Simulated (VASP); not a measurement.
A convergence study with VASP on Nb (bcc): one setting is varied, all else stays as given below, so the limit is that of these other settings. Each run relaxes cell and ions from the cell shown. The basis is that of the starting cell, so low cut-offs carry a Pulay error.

```
Nb
1.0
   -1.65000     1.65000     1.65000
    1.65000    -1.65000     1.65000
    1.65000     1.65000    -1.65000
Nb
1
Cartesian
  0.00000   0.00000   0.00000
```

Level of theory: PBEsol GGA, VASP's PBE PAW potentials (set 64) (plane waves; VASP). The tightest run used: 700 eV cut-off, 13×13×13 Γ-centred mesh, first-order Methfessel-Paxton smearing of 0.10 eV, potentials Nb_sv.

Q: The settings run are ENCUT = 200; ENCUT = 250; ENCUT = 300; ENCUT = 350; ENCUT = 400; ENCUT = 450; ENCUT = 500; ENCUT = 550; ENCUT = 600; ENCUT = 650; ENCUT = 700. From which on does the relaxed volume stay within 0.05 Å³/atom of the tightest run?

A: From ENCUT = 450 on: it is off by 0.029 there and by no more than 0.05 in any finer run, while ENCUT = 400 is off by 0.057.
| setting | relaxed volume (Å³/atom) | E (eV/atom) | plane waves | difference judged (Å³/atom) |
|---|---|---|---|---|
| ENCUT = 200 | 14.992 | -11.4578 | 135 | 2.444 |
| ENCUT = 250 | 16.934 | -11.0061 | 177 | 0.502 |
| ENCUT = 300 | 17.354 | -10.9507 | 236 | 0.082 |
| ENCUT = 350 | 17.371 | -10.9545 | 274 | 0.065 |
| ENCUT = 400 | 17.379 | -10.9605 | 339 | 0.057 |
| ENCUT = 450 | 17.406 | -10.9615 | 402 | 0.029 |
| ENCUT = 500 | 17.428 | -10.9622 | 470 | 0.008 |
| ENCUT = 550 | 17.434 | -10.9621 | 543 | 0.001 |
| ENCUT = 600 | 17.434 | -10.9623 | 613 | 0.002 |
| ENCUT = 650 | 17.435 | -10.9624 | 691 | 0.001 |
| ENCUT = 700 | 17.436 | -10.9627 | 767 | 0.000 |

The compound is Nb in the bcc structure.
